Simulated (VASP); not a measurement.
# ZnAg3Sb (Pm-3m) in VASP: reference runs

How does ZnAg3Sb come out in PBE? The cell is run as given.

Everything below comes from runs of VASP 6.6.1. Logs are shortened: lines on timing, memory, paths and dates and some standing lists are left out, and cuts for length are marked.

## Step 1: The crystal as given

It takes space group Pm-3m (No. 221, cubic). The conventional cell has a = 4.754 Å, b = 4.754 Å, c = 4.754 Å, α = 90.00°, β = 90.00°, γ = 90.00°. Zn (site symmetry m-3m) is surrounded by 6 Ag at 2.38 Å. Around Ag (site symmetry 4/mmm) lie 2 Zn at 2.38 Å. Sb (site symmetry m-3m) has 12 Ag at 3.36 Å as nearest neighbours.

The cell was built by a generator and needn't be a form met in nature.

## Step 2: Single point, PBE

The input, INCAR:

```
SYSTEM = ZnAg3Sb
PREC     = Accurate       ! precision mode
ENCUT    = 520            ! plane-wave cutoff, eV
EDIFF    = 1E-7           ! SCF threshold, eV
ISMEAR   = -1             ! smearing method
SIGMA    = 0.05           ! smearing width, eV
LREAL    = .FALSE.        ! projectors in reciprocal space
LASPH    = .TRUE.         ! aspherical terms in the spheres
NELM     = 60             ! most SCF steps
ALGO     = Normal         ! electronic algorithm
ISIF     = 2              ! what is computed and relaxed
LWAVE    = .FALSE.        ! write WAVECAR
LCHARG   = .FALSE.        ! write CHGCAR
GGA      = PE             ! functional
NBANDS   = 33             ! bands
```

The input, KPOINTS:

```
Automatic mesh
0
G
  6 6 6
  0 0 0
```

The input, POSCAR:

```
ZnAg3Sb
1.0
    4.7544963600      0.0000000000      0.0000000000
    0.0000000000      4.7544963600      0.0000000000
    0.0000000000      0.0000000000      4.7544963600
Zn Ag Sb
1 3 1
Direct
    0.5000000000      0.5000000000      0.5000000000
    0.0000000000      0.5000000000      0.5000000000
    0.5000000000      0.0000000000      0.5000000000
    0.5000000000      0.5000000000      0.0000000000
    0.0000000000      0.0000000000      0.0000000000
```

Potentials or basis: VASP PAW PBE potentials, release 64 (Zn, Ag, Sb).

On the command line:

```console
$ cat potpaw_PBE.64/Zn/POTCAR potpaw_PBE.64/Ag/POTCAR potpaw_PBE.64/Sb/POTCAR > POTCAR
$ mpirun -np 1 vasp_std > vasp.out
```

OUTCAR:

```text
SYSTEM = ZnAg3Sb
   PREC = Accurate
   ENCUT = 520
   EDIFF = 1E-7
   ISMEAR = -1
   LREAL = .FALSE.
   LASPH = .TRUE.
   NELM = 60
   ISIF = 2
   GGA = PE

 ion  position               nearest neighbor table
   1  0.500  0.500  0.500-   2 2.38   3 2.38   4 2.38   4 2.38   3 2.38   2 2.38
   2  0.000  0.500  0.500-   1 2.38   1 2.38   4 3.36   5 3.36   4 3.36   5 3.36   3 3.36   5 3.36
                             5 3.36   3 3.36   3 3.36   4 3.36   4 3.36   3 3.36
   3  0.500  0.000  0.500-   1 2.38   1 2.38   4 3.36   5 3.36   4 3.36   5 3.36   2 3.36   2 3.36
                             4 3.36   4 3.36   2 3.36   5 3.36   5 3.36   2 3.36
   4  0.500  0.500  0.000-   1 2.38   1 2.38   3 3.36   5 3.36   2 3.36   2 3.36   3 3.36   3 3.36
                             5 3.36   3 3.36   2 3.36   5 3.36   2 3.36   5 3.36
   5  0.000  0.000  0.000-   2 3.36   3 3.36   4 3.36   2 3.36   3 3.36   2 3.36   4 3.36   2 3.36
                             3 3.36   4 3.36   3 3.36   4 3.36

  LATTYP: Found a simple cubic cell.
 ALAT       =     4.7544963600

  Lattice vectors:

 A1 = (   4.7544963600,   0.0000000000,   0.0000000000)
 A2 = (   0.0000000000,   4.7544963600,   0.0000000000)
 A3 = (   0.0000000000,   0.0000000000,   4.7544963600)

Analysis of symmetry for initial positions (statically):
=====================================================================
 Subroutine PRICEL returns:
 Original cell was already a primitive cell.

 Routine SETGRP: Setting up the symmetry group for a
 simple cubic supercell.

 Subroutine GETGRP returns: Found 48 space group operations
 (whereof 48 operations were pure point group operations)
 out of a pool of 48 trial point group operations.

The static configuration has the point symmetry O_h .

Analysis of symmetry for dynamics (positions and initial velocities):
=====================================================================
 Subroutine PRICEL returns:
 Original cell was already a primitive cell.

 Routine SETGRP: Setting up the symmetry group for a
 simple cubic supercell.

 Subroutine GETGRP returns: Found 48 space group operations
 (whereof 48 operations were pure point group operations)
 out of a pool of 48 trial point group operations.

The dynamic configuration has the point symmetry O_h .

 Subroutine INISYM returns: Found 48 space group operations
 (whereof 48 operations are pure point group operations),
 and found     1 'primitive' translations

----------------------------------------------------------------------------------------

                                     Primitive cell

  volume of cell :     107.4765

  direct lattice vectors                    reciprocal lattice vectors
     4.754496360  0.000000000  0.000000000     0.210327220  0.000000000  0.000000000
     0.000000000  4.754496360  0.000000000     0.000000000  0.210327220  0.000000000
     0.000000000  0.000000000  4.754496360     0.000000000  0.000000000  0.210327220

  length of vectors
     4.754496360  4.754496360  4.754496360     0.210327220  0.210327220  0.210327220

  position of ions in fractional coordinates (direct lattice)
     0.500000000  0.500000000  0.500000000
     0.000000000  0.500000000  0.500000000
     0.500000000  0.000000000  0.500000000
     0.500000000  0.500000000  0.000000000
     0.000000000  0.000000000  0.000000000

  ion indices of the primitive-cell ions
   primitive index   ion index
                 1           1
                 2           2
                 3           3
                 4           4
                 5           5

----------------------------------------------------------------------------------------

 KPOINTS: Automatic mesh

Automatic generation of k-mesh.
 Grid dimensions read from file:
 generate k-points for:    6    6    6

 Generating k-lattice:

  Cartesian coordinates                     Fractional coordinates (reciprocal lattice)
     0.035054537  0.000000000  0.000000000     0.166666667  0.000000000  0.000000000
     0.000000000  0.035054537  0.000000000     0.000000000  0.166666667  0.000000000
     0.000000000  0.000000000  0.035054537     0.000000000  0.000000000  0.166666667

  Length of vectors
     0.035054537  0.035054537  0.035054537

  Shift w.r.t. Gamma in fractional coordinates (k-lattice)
     0.000000000  0.000000000  0.000000000

 Subroutine IBZKPT returns following result:
 ===========================================

 Found     20 irreducible k-points:

 Following reciprocal coordinates:
            Coordinates               Weight
  0.000000  0.000000  0.000000      1.000000
  0.166667  0.000000  0.000000      6.000000
  0.333333  0.000000  0.000000      6.000000
  0.500000  0.000000  0.000000      3.000000
  0.166667  0.166667  0.000000     12.000000
  0.333333  0.166667  0.000000     24.000000
[... 12 lines left out ...]
  0.500000  0.500000  0.333333      6.000000
  0.500000  0.500000  0.500000      1.000000
   k-points           NKPTS =     20   k-points in BZ     NKDIM =     20   number of bands    NBANDS=     33
   number of dos      NEDOS =    301   number of ions     NIONS =      5
   total plane-waves  NPLWV =  46656
   dimension x,y,z NGX =    36 NGY =   36 NGZ =   36
   dimension x,y,z NGXF=    72 NGYF=   72 NGZF=   72
   ions per type =               1   3   1
   NGX,Y,Z   is equivalent  to a cutoff of  12.59, 12.59, 12.59 a.u.
   NGXF,Y,Z  is equivalent  to a cutoff of  25.18, 25.18, 25.18 a.u.
 SYSTEM =  ZnAg3Sb
   PREC   = accura    normal or accurate (medium, high low for compatibility)
   ISTART =      0    job   : 0-new  1-cont  2-samecut
   ICHARG =      2    charge: 1-file 2-atom 10-const
   ISPIN  =      1    spin polarized calculation?
   LNONCOLLINEAR =      F non collinear calculations
   LSORBIT =      F    spin-orbit coupling
   LASPH  =      T    aspherical Exc in radial PAW
   ENCUT  =  520.0 eV  38.22 Ry    6.18 a.u.   8.84  8.84  8.84*2*pi/ulx,y,z
   NELM   =     60;   NELMIN=  2; NELMDL= -5     # of ELM steps
   EDIFF  = 0.1E-06   stopping-criterion for ELM
   LREAL  =      F    real-space projection
   EDIFFG = 0.1E-05   stopping-criterion for IOM
   NSW    =      0    number of steps for IOM
   IBRION =     -1    ionic relax: 0-MD 1-quasi-New 2-CG
   NFREE  =      0    steps in history (QN), initial steepest desc. (CG)
   ISIF   =      2    stress and relaxation
   ISYM   =      2    0-nonsym 1-usesym 2-fastsym
   POTIM  = 0.5000    time-step for ionic-motion
   TEBEG  =    0.0;   TEEND  =   0.0 temperature during run
   PSTRESS=    0.0 pullay stress
   NELECT =      50.0000    total number of electrons
   NUPDOWN=      -1.0000    fix difference up-down
   EMIN   =  10.00;   EMAX   =-10.00  energy-range for DOS
   EFERMI =   0.00;   METHOD = LEGACY
   ISMEAR =    -1;   SIGMA  =   0.05  broadening in eV -4-tet -1-fermi 0-gaus
   EFERMI_NEDOS =   21; number of points for ismear=-14 and -15
   IALGO  =     38    algorithm
   IMIX   =      4    mixing-type and parameters
     AMIX     =   0.40;   BMIX     =  1.00
     AMIX_MAG =   1.60;   BMIX_MAG =  1.00
  volume/ion in A,a.u.               =      21.50       145.06
  Fermi-wavevector in a.u.,A,eV,Ry     =   1.268509  2.397135 21.893349  1.609116
  Thomas-Fermi vector in A             =   2.401600
   LORBIT       =      0    0 simple, 1 ext, 2 COOP (PROOUT), +10 PAW based schemes
   GGA     = PE    functional components
   LHFCALC =     F    Hartree Fock is set to
   AEXX    =    0.0000 exact exchange contribution
   IVDW    =     0    specifies the selected vdW correction
   LEPSILON=     F    determine dielectric tensor
   LRPA    =     F    only Hartree local field effects (RPA)
 non-spin polarized calculation
  energy-cutoff  :      520.00
  volume of cell :      107.48
 maximum number of plane-waves:      2945
 NGX is ok and might be reduce to    36
   NGX = 17   NGY = 17   NGZ = 17

 number of electron      50.0000037 magnetization

 Free energy of the ion-electron system (eV)
  ---------------------------------------------------
  ext. energy  EPLUGINS =         0.00000000
  ---------------------------------------------------
  free energy    TOTEN  =       -11.16234634 eV

  energy without entropy =      -11.14526223  energy(sigma->0) =      -11.15380428

 E-fermi :   6.1338     XC(G=0): -10.6975

 val. band max:        6.0103625378   @ k =   0.5000   0.5000   0.3333
 cond. band min:       6.1541635328   @ k =   0.5000   0.1667   0.0000
 fundamental gap:      0.1438009950
 Fermi energy:         6.1337604242

 k-point     1 :       0.0000    0.0000    0.0000
  band No.  band energies     occupation
      1      -3.8318      2.00000
      2      -2.3603      2.00000
      3      -2.3603      2.00000
      4      -1.9654      2.00000
      5      -1.9654      2.00000
      6      -1.9654      2.00000
[... 25 lines left out ...]
     32      13.0876      0.00000
     33      13.0877      0.00000

 k-point     2 :       0.1667    0.0000    0.0000
  band No.  band energies     occupation
      1      -3.7027      2.00000
      2      -2.3587      2.00000
      3      -2.2977      2.00000
      4      -1.9625      2.00000
      5      -1.9268      2.00000
      6      -1.9268      2.00000
[... 25 lines left out ...]
     32      12.5594      0.00000
     33      12.5594      0.00000

 k-point     3 :       0.3333    0.0000    0.0000
  band No.  band energies     occupation
      1      -3.3905      2.00000
      2      -2.3557      2.00000
      3      -2.2680      2.00000
      4      -1.9567      2.00000
      5      -1.8443      2.00000
      6      -1.8443      2.00000
[... 25 lines left out ...]
     32      12.4778      0.00000
     33      12.4778      0.00000

 k-point     4 :       0.5000    0.0000    0.0000
  band No.  band energies     occupation
      1      -3.1846      2.00000
      2      -2.3542      2.00000
      3      -2.3087      2.00000
      4      -1.9537      2.00000
      5      -1.8000      2.00000
      6      -1.8000      2.00000
[... 25 lines left out ...]
     32      13.2255      0.00000
     33      13.4528      0.00000

 k-point     5 :       0.1667    0.1667    0.0000
  band No.  band energies     occupation
      1      -3.5835      2.00000
      2      -2.3325      2.00000
      3      -2.2378      2.00000
      4      -1.9266      2.00000
      5      -1.9207      2.00000
      6      -1.8963      2.00000
[... 460 lines left out ...]
 k-point    18 :       0.5000    0.3333    0.3333
  band No.  band energies     occupation
      1      -2.9309      2.00000
      2      -1.9256      2.00000
      3      -1.8115      2.00000
      4      -1.7147      2.00000
      5      -1.6752      2.00000
      6      -1.6503      2.00000
[... 25 lines left out ...]
     32      14.5840      0.00000
     33      15.2844      0.00000

 k-point    19 :       0.5000    0.5000    0.3333
  band No.  band energies     occupation
      1      -2.9038      2.00000
      2      -1.8751      2.00000
      3      -1.7094      2.00000
      4      -1.6736      2.00000
      5      -1.6736      2.00000
      6      -1.6150      2.00000
[... 25 lines left out ...]
     32      14.7482      0.00000
     33      16.1326      0.00000

 k-point    20 :       0.5000    0.5000    0.5000
  band No.  band energies     occupation
      1      -2.8890      2.00000
      2      -1.7079      2.00000
      3      -1.7079      2.00000
      4      -1.6326      2.00000
      5      -1.6326      2.00000
      6      -1.6326      2.00000
[... 25 lines left out ...]
     32      17.1576      0.00000
     33      17.2265      0.00000

------------------------ aborting loop because EDIFF is reached ----------------------------------------

  FORCE on cell =-STRESS in cart. coord.  units (eV):
  Direction    XX          YY          ZZ          XY          YZ          ZX
  --------------------------------------------------------------------------------------
  -------------------------------------------------------------------------------------
  Total        2.8110913      2.8110913      2.8110913      0.0000000     -0.0000000      0.0000000
  in kB       41.9055910     41.9055910     41.9055910      0.0000000     -0.0000000      0.0000000
  external PRESSURE =      41.9055910 kB  Pullay stress =       0.0000000 kB

 VOLUME and BASIS-vectors are now :
 -----------------------------------------------------------------------------
  energy-cutoff  :      520.00
  volume of cell :      107.48
      direct lattice vectors                 reciprocal lattice vectors
     4.754496360  0.000000000  0.000000000     0.210327220  0.000000000  0.000000000
     0.000000000  4.754496360  0.000000000     0.000000000  0.210327220  0.000000000
     0.000000000  0.000000000  4.754496360     0.000000000  0.000000000  0.210327220

 POSITION                                       TOTAL-FORCE (eV/Angst)
 -----------------------------------------------------------------------------------
      2.37725      2.37725      2.37725         0.000000      0.000000      0.000000
      0.00000      2.37725      2.37725         0.000000      0.000000      0.000000
      2.37725      0.00000      2.37725         0.000000      0.000000      0.000000
      2.37725      2.37725      0.00000         0.000000      0.000000      0.000000
      0.00000      0.00000      0.00000         0.000000      0.000000      0.000000
 -----------------------------------------------------------------------------------
    total drift:                                0.000000      0.000000      0.000000

  FREE ENERGIE OF THE ION-ELECTRON SYSTEM (eV)
  ---------------------------------------------------
  free  energy   TOTEN  =       -11.1623463411 eV

  energy  without entropy=      -11.1452622282  energy(sigma->0) =      -11.15380428
```

Run time: 2 min. Hardware: 1 thread of AMD EPYC 7R43 (Zen 3), shared host; peak memory 0.2 GiB.

What came out:

```
Free energy            : -11.1623 eV
Pressure               : 4.2 GPa
Band gap on the k mesh : none (metal or under the smearing width)
```

Levels at points of the mesh, in eV from the Fermi level:
```tsv
k point	band 21	band 22	band 23	band 24	band 25	band 26	band 27	band 28	band 29	band 30
(0.00, 0.00, 0.00)	-3.91	-2.85	-1.99	-1.99	-1.99	2.08	2.08	2.18	2.18	2.18
(0.50, 0.00, 0.00)	-4.07	-3.92	-1.66	-0.15	-0.15	1.03	1.03	1.05	2.96	3.66
(0.50, 0.50, 0.00)	-4.23	-3.68	-3.11	-3.11	0.68	2.13	2.39	2.39	2.75	3.68
(0.50, 0.50, 0.50)	-4.03	-4.03	-2.71	-2.71	-2.71	-0.78	-0.78	-0.78	7.09	7.09
```
